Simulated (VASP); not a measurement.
# NiTeS in VASP: notebook, part 2 of 2

VASP 6.6.1. The steps go on from the part before.

### Step 4. Single point, PBE+D3(BJ)

This run uses another cell than the first one, of 111.15 Å³/atom, 1.013 times its volume.

Input file INCAR:

```
SYSTEM = NiTeS
  ALGO = Fast
  DIPOL = 0.5 0.5 0.500
  EDIFF = 1E-7
  ENCUT = 520
  GGA = PE
  IDIPOL = 3
  ISIF = 2
  ISMEAR = 0
  IVDW = 12
  LASPH = .TRUE.
  LCHARG = .FALSE.
  LDIPOL = .TRUE.
  LREAL = .FALSE.
  LWAVE = .FALSE.
  NBANDS = 18
  NELM = 100
  PREC = Accurate
  SIGMA = 0.1
```

Input file KPOINTS:

```
k-points
0
G
  15 15 1
  0 0 0
```

Input file POSCAR:

```
NiTeS
1.0
    3.4687174995      0.0000000000      0.0000000000
   -1.7343587497      3.0039974731      0.0000000000
    0.0000000000      0.0000000000     32.0000000000
Ni S Te
1 1 1
Direct
    0.0000000000      0.0000000000      0.5065522329
    0.3333333333      0.6666666667      0.5390354875
    0.3333333333      0.6666666667      0.4544122797
```

Potentials or basis: VASP PAW PBE potentials, release 64 (Ni, S, Te).

Run with:

```bash
$ cat potpaw_PBE.64/Ni/POTCAR potpaw_PBE.64/S/POTCAR potpaw_PBE.64/Te/POTCAR > POTCAR
$ mpirun -np 1 vasp_std > vasp.out
```

OUTCAR:

```text
SYSTEM = NiTeS
   EDIFF = 1E-7
   ENCUT = 520
   GGA = PE
   ISIF = 2
   ISMEAR = 0
   IVDW = 12
   LASPH = .TRUE.
   LREAL = .FALSE.
   NELM = 100
   PREC = Accurate
 IVDW          = 12

 ion  position               nearest neighbor table
   1  0.000  0.000  0.507-   2 2.26   2 2.26   2 2.26   3 2.61   3 2.61   3 2.61
   2  0.333  0.667  0.539-   1 2.26   1 2.26   1 2.26   3 2.71
   3  0.333  0.667  0.454-   1 2.61   1 2.61   1 2.61   2 2.71

  LATTYP: Found a hexagonal cell.
 ALAT       =     3.4687174995
 C/A-ratio  =     9.2253116619

  Lattice vectors:

 A1 = (   3.4687174995,   0.0000000000,   0.0000000000)
 A2 = (  -1.7343587497,   3.0039974731,   0.0000000000)
 A3 = (   0.0000000000,   0.0000000000,  32.0000000000)

Analysis of symmetry for initial positions (statically):
=====================================================================
 Subroutine PRICEL returns:
 Original cell was already a primitive cell.

 Routine SETGRP: Setting up the symmetry group for a
 hexagonal supercell.

 Subroutine GETGRP returns: Found  6 space group operations
 (whereof  6 operations were pure point group operations)
 out of a pool of 24 trial point group operations.

The static configuration has the point symmetry C_3v.

Analysis of symmetry for dynamics (positions and initial velocities):
=====================================================================
 Subroutine PRICEL returns:
 Original cell was already a primitive cell.

 Routine SETGRP: Setting up the symmetry group for a
 hexagonal supercell.

 Subroutine GETGRP returns: Found  6 space group operations
 (whereof  6 operations were pure point group operations)
 out of a pool of 24 trial point group operations.

The dynamic configuration has the point symmetry C_3v.

 Subroutine INISYM returns: Found  6 space group operations
 (whereof  6 operations are pure point group operations),
 and found     1 'primitive' translations

----------------------------------------------------------------------------------------

                                     Primitive cell

  volume of cell :     333.4406

  direct lattice vectors                    reciprocal lattice vectors
     3.468717499  0.000000000  0.000000000     0.288290989  0.166444880  0.000000000
    -1.734358750  3.003997473  0.000000000     0.000000000  0.332889761  0.000000000
     0.000000000  0.000000000 32.000000000     0.000000000  0.000000000  0.031250000

  length of vectors
     3.468717499  3.468717499 32.000000000     0.332889761  0.332889761  0.031250000

  position of ions in fractional coordinates (direct lattice)
     0.000000000  0.000000000  0.506552233
     0.333333333  0.666666667  0.539035488
     0.333333333  0.666666667  0.454412280

  ion indices of the primitive-cell ions
   primitive index   ion index
                 1           1
                 2           2
                 3           3

----------------------------------------------------------------------------------------

 KPOINTS: k-points

Automatic generation of k-mesh.
[... 25 lines left out ...]
  0.133333  0.000000  0.000000      6.000000
  0.200000  0.000000  0.000000      6.000000
  0.266667  0.000000  0.000000      6.000000
  0.333333  0.000000  0.000000      6.000000
[... 16 lines left out ...]
  0.333333  0.200000  0.000000     12.000000
  0.400000  0.200000  0.000000      6.000000
 [... further k-points ...]
   k-points           NKPTS =     27   k-points in BZ     NKDIM =     27   number of bands    NBANDS=     18
   number of dos      NEDOS =    301   number of ions     NIONS =      3
   total plane-waves  NPLWV = 188160
   dimension x,y,z NGX =    28 NGY =   28 NGZ =  240
   dimension x,y,z NGXF=    56 NGYF=   56 NGZF=  480
   ions per type =               1   1   1
   NGX,Y,Z   is equivalent  to a cutoff of  13.42, 13.42, 12.47 a.u.
   NGXF,Y,Z  is equivalent  to a cutoff of  26.84, 26.84, 24.94 a.u.
 SYSTEM =  NiTeS
   PREC   = accura    normal or accurate (medium, high low for compatibility)
   ISTART =      0    job   : 0-new  1-cont  2-samecut
   ICHARG =      2    charge: 1-file 2-atom 10-const
   ISPIN  =      1    spin polarized calculation?
   LNONCOLLINEAR =      F non collinear calculations
   LSORBIT =      F    spin-orbit coupling
   LASPH  =      T    aspherical Exc in radial PAW
   ENCUT  =  520.0 eV  38.22 Ry    6.18 a.u.   6.45  6.45 59.50*2*pi/ulx,y,z
   NELM   =    100;   NELMIN=  2; NELMDL= -5     # of ELM steps
   EDIFF  = 0.1E-06   stopping-criterion for ELM
   LREAL  =      F    real-space projection
   EDIFFG = 0.1E-05   stopping-criterion for IOM
   NSW    =      0    number of steps for IOM
   IBRION =     -1    ionic relax: 0-MD 1-quasi-New 2-CG
   NFREE  =      0    steps in history (QN), initial steepest desc. (CG)
   ISIF   =      2    stress and relaxation
   ISYM   =      2    0-nonsym 1-usesym 2-fastsym
   POTIM  = 0.5000    time-step for ionic-motion
   TEBEG  =    0.0;   TEEND  =   0.0 temperature during run
   PSTRESS=    0.0 pullay stress
   NELECT =      22.0000    total number of electrons
   NUPDOWN=      -1.0000    fix difference up-down
   EMIN   =  10.00;   EMAX   =-10.00  energy-range for DOS
   EFERMI =   0.00;   METHOD = LEGACY
   ISMEAR =     0;   SIGMA  =   0.10  broadening in eV -4-tet -1-fermi 0-gaus
   EFERMI_NEDOS =   21; number of points for ismear=-14 and -15
   IALGO  =     68    algorithm
   IMIX   =      4    mixing-type and parameters
     AMIX     =   0.40;   BMIX     =  1.00
     AMIX_MAG =   1.60;   BMIX_MAG =  1.00
  volume/ion in A,a.u.               =     111.15       750.06
  Fermi-wavevector in a.u.,A,eV,Ry     =   0.661520  1.250091  5.954026  0.437609
  Thomas-Fermi vector in A             =   1.734304
   LORBIT       =      0    0 simple, 1 ext, 2 COOP (PROOUT), +10 PAW based schemes
   GGA     = PE    functional components
   LHFCALC =     F    Hartree Fock is set to
   AEXX    =    0.0000 exact exchange contribution
   IVDW    =    12    specifies the selected vdW correction
   LEPSILON=     F    determine dielectric tensor
   LRPA    =     F    only Hartree local field effects (RPA)
 non-spin polarized calculation
 RMM-DIIS sequential band-by-band and
 Gauss-broadening in eV      SIGMA  =   0.10
  energy-cutoff  :      520.00
  volume of cell :      333.44
 maximum number of plane-waves:      9059
 NGX is ok and might be reduce to    28
   NGX = 13   NGY = 13   NGZ =119

 number of electron      22.0000005 magnetization

 dipolmoment           0.000000      0.000000      0.068093 electrons x Angstroem

 Free energy of the ion-electron system (eV)
  ---------------------------------------------------
  ext. energy  EPLUGINS =         0.00000000
  ---------------------------------------------------
  free energy    TOTEN  =       -12.83645523 eV

  energy without entropy =      -12.82598977  energy(sigma->0) =      -12.83122250

 E-fermi :  -2.2436     XC(G=0):  -2.2386

 val. band max:       -2.2525178822   @ k =   0.2000   0.0000   0.0000
 cond. band min:      -2.2002821693   @ k =   0.1333   0.0667   0.0000
 fundamental gap:      0.0522357129
 Fermi energy:        -2.2436315112

 k-point     1 :       0.0000    0.0000    0.0000
  band No.  band energies     occupation
      1     -17.2315      2.00000
      2     -14.9359      2.00000
      3      -8.1861      2.00000
      4      -6.2990      2.00000
      5      -6.2990      2.00000
      6      -4.9160      2.00000
[... 481 lines left out ...]
      5      -6.7996      2.00000
      6      -6.5593      2.00000
[... 10 lines left out ...]
     17       4.9757      0.00000
     18       6.0523      0.00000

 [... further k-points ...]

------------------------ aborting loop because EDIFF is reached ----------------------------------------

 vacuum level on the upper side and lower side of the slab       (xc-potential included)         0.575        -0.588

 Edisp (eV)   -0.85669

 E8    (eV) :    -0.3855

  FORCE on cell =-STRESS in cart. coord.  units (eV):
  Direction    XX          YY          ZZ          XY          YZ          ZX
  --------------------------------------------------------------------------------------
  -------------------------------------------------------------------------------------
  Total      -0.06132    -0.06132     0.01643    -0.00000    -0.00000     0.00000
  in kB      -0.29466    -0.29466     0.07892    -0.00000    -0.00000     0.00000
  external pressure =       -0.17 kB  Pullay stress =        0.00 kB

 VOLUME and BASIS-vectors are now :
 -----------------------------------------------------------------------------
  energy-cutoff  :      520.00
  volume of cell :      333.44
      direct lattice vectors                 reciprocal lattice vectors
     3.468717499  0.000000000  0.000000000     0.288290989  0.166444880  0.000000000
    -1.734358750  3.003997473  0.000000000     0.000000000  0.332889761  0.000000000
     0.000000000  0.000000000 32.000000000     0.000000000  0.000000000  0.031250000

 POSITION                                       TOTAL-FORCE (eV/Angst)
 -----------------------------------------------------------------------------------
      0.00000      0.00000     16.20967        -0.000000      0.000000      0.005087
     -0.00000      2.00266     17.24914         0.000000      0.000000      0.006437
     -0.00000      2.00266     14.54119         0.000000     -0.000000     -0.011524
 -----------------------------------------------------------------------------------
    total drift:                                0.000001     -0.000000      0.001053

  FREE ENERGIE OF THE ION-ELECTRON SYSTEM (eV)
  ---------------------------------------------------
  free  energy   TOTEN  =       -13.6931459959 eV

  energy  without entropy=      -13.6826805393  energy(sigma->0) =      -13.68791327

 vacuum level on the upper side and lower side of the slab         2.694         1.510
```

It took 7.3 min on 1 thread of AMD EPYC 7R43 (Zen 3), shared host; peak memory 0.53 GiB.

Results:

| Property | Result |
| --- | --- |
| Free energy | -13.6931 eV |
| Largest force | 0.012 eV/Å |
| Band gap on the k mesh | none (metal or under the smearing width) |
| Dispersion energy per atom | -0.286 eV |

Forces on the atoms (eV/Å):
```
Ni   0.000  0.000  0.005
S    0.000  0.000  0.006
Te   0.000  0.000 -0.012
```

Levels at points of the mesh, in eV from the Fermi level:
| k point | band 7 | band 8 | band 9 | band 10 | band 11 | band 12 | band 13 | band 14 | band 15 | band 16 |
| --- | --- | --- | --- | --- | --- | --- | --- | --- | --- | --- |
| (0.00, 0.00, 0.00) | -2.67 | -2.55 | -0.52 | 0.68 | 0.68 | 1.84 | 1.84 | 3.19 | 3.96 | 4.35 |

Caveat: the run has no spin polarisation. Spin polarisation is off, so any magnetic state and its effect on volume and gap are missing.

### Step 5. Single point, PBE+D3(BJ)

This run uses another cell than the first one, of 111.15 Å³/atom, 1.013 times its volume.

Input file INCAR:

```
SYSTEM = NiTeS
  PREC = Accurate
  ENCUT = 520
  EDIFF = 1E-6
  ISMEAR = 0
  SIGMA = 0.1
  LREAL = .False.
  LASPH = .True.
  NELM = 60
  ALGO = Fast
  ISIF = 2
  LWAVE = .False.
  LCHARG = .False.
  LDIPOL = .True.
  IDIPOL = 3
  DIPOL = 0.5 0.5 0.500
  GGA = PE
  IVDW = 12
  NBANDS = 18
```

Input file KPOINTS:

```
Automatic mesh
0
Gamma
  9 9 1
  0 0 0
```

POSCAR is that of step 4.

Run with:

```bash
$ cat potpaw_PBE.64/Ni/POTCAR potpaw_PBE.64/S/POTCAR potpaw_PBE.64/Te/POTCAR > POTCAR
$ mpirun -np 1 vasp_std > vasp.out
```

Wall time 3.5 min (1 thread of AMD EPYC 7R43 (Zen 3), shared host); peak memory 0.44 GiB.

Results (log left out):

```
Free energy                : -13.6968 eV
Largest force              : 0.033 eV/Å
Band gap on the k mesh     : none (metal or under the smearing width)
Dispersion energy per atom : -0.286 eV
```

Forces on the atoms (eV/Å):
```
Ni   0.000  0.000  0.005
S    0.000  0.000 -0.033
Te   0.000  0.000  0.028
```

Levels at points of the mesh, in eV from the Fermi level:
```tsv
k point	band 7	band 8	band 9	band 10	band 11	band 12	band 13	band 14	band 15	band 16
(0.00, 0.00, 0.00)	-2.64	-2.52	-0.49	0.72	0.72	1.88	1.88	3.22	3.97	4.39
```

Caveat: the run has no spin polarisation.

### Step 6. Single point, PBE+D3(BJ)

This run uses another cell than the first one, of 94.01 Å³/atom, 0.856 times its volume.

Input file INCAR:

```
PREC = Accurate ; ENCUT = 520
EDIFF = 1E-6 ; ISMEAR = 0
SIGMA = 0.1 ; LREAL = False
LASPH = True ; NELM = 60
ALGO = Normal ; ISIF = 2
LWAVE = False ; LCHARG = True
LDIPOL = True ; IDIPOL = 3
DIPOL = 0.5 0.5 0.500 ; GGA = PE
IVDW = 12 ; LELF = True
LVHAR = True ; LVACPOTAV = True
NBANDS = 18
```

Input file KPOINTS:

```
regular mesh
0
Gamma
  9 9 1
```

Input file POSCAR:

```
NiTeS
1.0
    3.1900894400      0.0000000000      0.0000000000
   -1.5950447200      2.7626984954      0.0000000000
    0.0000000000      0.0000000000     32.0000000000
Ni S Te
1 1 1
Direct
    0.0000000000      0.0000000000      0.5000000000
    0.3333333333      0.6666666667      0.5467957107
    0.3333333333      0.6666666667      0.4532042893
```

Potentials or basis: VASP PAW PBE potentials, release 64 (Ni, S, Te).

Run with:

```bash
$ cat potpaw_PBE.64/Ni/POTCAR potpaw_PBE.64/S/POTCAR potpaw_PBE.64/Te/POTCAR > POTCAR
$ mpirun -np 1 vasp_std > vasp.out
```

It took 2.7 min on 1 thread of AMD EPYC 7R43 (Zen 3), shared host; peak memory 0.37 GiB.

Results (log left out):

```
Free energy                     : -12.9898 eV
Largest force                   : 3.147 eV/Å
Band gap on the k mesh          : none (metal or under the smearing width)
Dispersion energy per atom      : -0.329 eV
Work function of the upper face : 5.52 eV
Work function of the lower face : 3.98 eV
```

Forces on the atoms (eV/Å):
```
Ni   0.000  0.000  3.147
S    0.000  0.000 -0.838
Te   0.000  0.000 -2.309
```

Levels at points of the mesh, in eV from the Fermi level:
```
           k point  band 9  band 10  band 11  band 12  band 13  band 14
(0.00, 0.00, 0.00)   -2.11     1.09     1.09     3.26     3.56     3.56
```

Caveat: the run has no spin polarisation. Spin polarisation is off, so any magnetic state and its effect on volume and gap are missing.

### Step 7. Summary

```csv
cell,k mesh,gap on the mesh (eV),largest force (eV/Å)
the clean substrate in the cell of the map,9 × 9 × 1,none,0.08
"P3m1, 109.77 Å³/atom",15 × 15 × 1,none,0.03
"P3m1, 111.15 Å³/atom",15 × 15 × 1,none,0.01
"P3m1, 111.15 Å³/atom",9 × 9 × 1,none,0.03
"P3m1, 94.01 Å³/atom",9 × 9 × 1,none,3.15
```

Alike in all rows: task single point; level PBE+D3(BJ); potentials or basis VASP PAW PBE potentials, release 64 (Ni, S, Te); no spin polarisation; cutoff (eV) 520; smearing gaussian 0.1 eV.

Every run on the cell as given and a fine mesh finds a metal.

Caveats: the run has no spin polarisation.

Total energies depend on the potentials used, so only differences within one code and one set of settings carry meaning.
